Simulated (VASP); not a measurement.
```
WSi2
1.0
   -1.61452     1.56609     3.81642
    1.61452    -1.56609     3.81642
    1.61452     1.56609    -3.81642
Si W
2 1
Cartesian
  0.00000   0.00000   5.08600
  0.00000   0.00000   2.54684
  0.00000   0.00000   0.00000
```

Level of theory: PBE GGA, VASP's PBE PAW potentials (set 64) (plane waves; VASP). Settings: 480 eV cut-off, 12×12×12 Γ-centred mesh, first-order Methfessel-Paxton smearing of 0.10 eV, potentials Si W_sv.

**Question.** Give the stress tensor in GPa (positive for a compressed cell).

**Answer.** 
```
 7.57   0.00   0.00
 0.00  17.76   0.00
 0.00   0.00  22.20
```
The pressure is its mean diagonal, 15.84 GPa.

The compound is WSi2 in the MoSi2 type structure. This cell was strained or had an atom moved on purpose. Symmetry was kept, so distortions that lower it aren't found.
